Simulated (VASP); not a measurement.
Given:

```
MnSb
1.0
    1.99986    -3.46386     0.00000
    1.99986     3.46386     0.00000
    0.00000     0.00000     5.46769
Mn Sb
2 2
Cartesian
  3.99972   0.00000   2.73384
  3.99972   0.00000   0.00000
  1.99986   1.15462   1.36692
  1.99986  -1.15462   4.10077
```
Starting moments (μB, in the order of the record's atoms Mn Mn Sb Sb): 2.9 2.9 -0.1 -0.1.

All values below come from vdW-DF-cx, VASP's PBE PAW potentials (set 64) (plane waves; VASP). Settings: 520 eV cut-off, Gaussian smearing of 0.050 eV, potentials Mn_pv Sb.

Question: Give the spin-up energies of bands 11 to 24 at the high-symmetry points, in eV from the Fermi level.

Answer: 
```tsv
band	Γ	M	K	A	L	H
11	-4.12	-3.82	-4.62	-3.37	-3.37	-4.68
12	-3.23	-3.34	-3.44	-3.37	-3.37	-4.68
13	-2.82	-3.24	-3.44	-3.09	-3.01	-3.05
14	-2.82	-3.17	-2.68	-3.09	-3.01	-3.05
15	-2.41	-2.53	-2.19	-2.32	-2.17	-2.30
16	-2.41	-2.34	-2.19	-2.32	-2.17	-2.30
17	-1.42	-2.23	-2.10	-2.32	-2.07	-2.05
18	-1.42	-2.05	-1.53	-2.32	-2.07	-2.05
19	0.21	-1.60	-1.53	-0.08	-1.92	-1.39
20	0.62	-1.52	-1.52	-0.08	-1.92	-1.39
21	0.62	-1.43	-0.52	2.22	0.40	-1.34
22	2.83	-0.19	-0.52	2.22	0.40	-1.34
23	2.83	1.38	0.71	2.22	1.80	3.78
24	3.16	3.86	0.71	2.22	1.80	3.78
```

Question: Give the spin-down energies of bands 11 to 24 at the high-symmetry points, in eV from the Fermi level.

Answer: 
```csv
band,Γ,M,K,A,L,H
11,-2.93,-3.06,-3.87,-1.99,-2.35,-4.34
12,-1.38,-2.73,-2.65,-1.99,-2.35,-4.34
13,-0.49,-2.44,-2.65,-1.99,-1.78,-1.50
14,-0.49,-2.40,-1.95,-1.99,-1.78,-1.50
15,-0.01,-1.56,-0.63,0.15,0.03,0.14
16,-0.01,0.13,0.31,0.15,0.03,0.14
17,0.78,0.32,0.31,0.15,0.53,0.32
18,0.78,0.51,0.52,0.15,0.53,0.32
19,1.28,0.73,1.15,0.94,0.56,0.94
20,1.28,1.15,1.15,0.94,0.56,0.94
21,2.67,1.33,1.41,3.32,1.91,1.18
22,3.08,1.91,1.41,3.32,1.91,1.18
23,3.24,3.28,2.37,3.32,3.16,4.63
24,4.21,4.87,2.37,3.32,3.16,4.63
```

It has no gap at this level: it comes out as a metal or semimetal.

The compound is MnSb in the NiAs type structure. It was relaxed first, which changed the volume by -11 %.
